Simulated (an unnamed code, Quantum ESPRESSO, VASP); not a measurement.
# Te (P3_121, 3 atoms in the cell) computed with different codes at matched settings

Self-consistent single point.

```xyz
3
Lattice="2.2572 -3.9096 0.0000 2.2572 3.9096 0.0000 0.0000 0.0000 6.0023" Properties=species:S:1:pos:R:3 pbc="T T T"
Te     0.5936     1.0282     4.0016
Te     3.3271     0.0000     0.0000
Te     0.5936    -1.0282     2.0008
```

Shared settings, as the unnamed code writes them: kpoints.mp_grid.grid = 5 5 3; magnetization.spin_orbit = true; scf.occupations.method = fermi_dirac; scf.occupations.width = 0.05 eV. Potentials and cutoffs stand in the table.

```
code                                                                                                       model  pressure (GPa)  largest force (eV/Å)  gap on the mesh (eV)   cutoff
----------------  ----------------------------------------------------------------------------------------------  --------------  --------------------  --------------------  -------
Quantum ESPRESSO  PBE, spin-orbit coupling, PseudoDojo fully relativistic norm-conserving (PBE) pseudopotentials            0.52                 0.157                 0.699    80 Ry
unnamed                                                          PBE with spin-orbit coupling, default PAW files            0.51                 0.143                 0.707  default
VASP                                                PBE, spin-orbit coupling, VASP's PBE PAW potentials (set 64)            0.52                 0.158                 0.710   300 eV
```

Gaps are read on the mesh, which misses the H point of the Brillouin zone. Tellurium's band edges lie near H, so these gaps are well above the true PBE gap of this cell and only serve to compare the codes.

The spread over the programs that give each value: largest force within 0.015 eV/Å; gap on the mesh within 0.011 eV.

The unnamed code's pressure is given at a fixed set of plane waves, as the other plane-wave codes print theirs.

The shared mesh is coarse (it stands for a supercell whose shortest vector is 18 Å), so the values are not converged in it.

VASP's run is marked for a possible Pulay error in its stress at this cutoff; no cutoff test was made.

The starting cell has typed, rounded lattice constants, without a prior relaxation at this level. Its lattice was rescaled by a random factor within 2.5 % of one.

Left out of this page: ABINIT and SIESTA (not drawn, or without a comparable value).

Keys are those of the unnamed code.
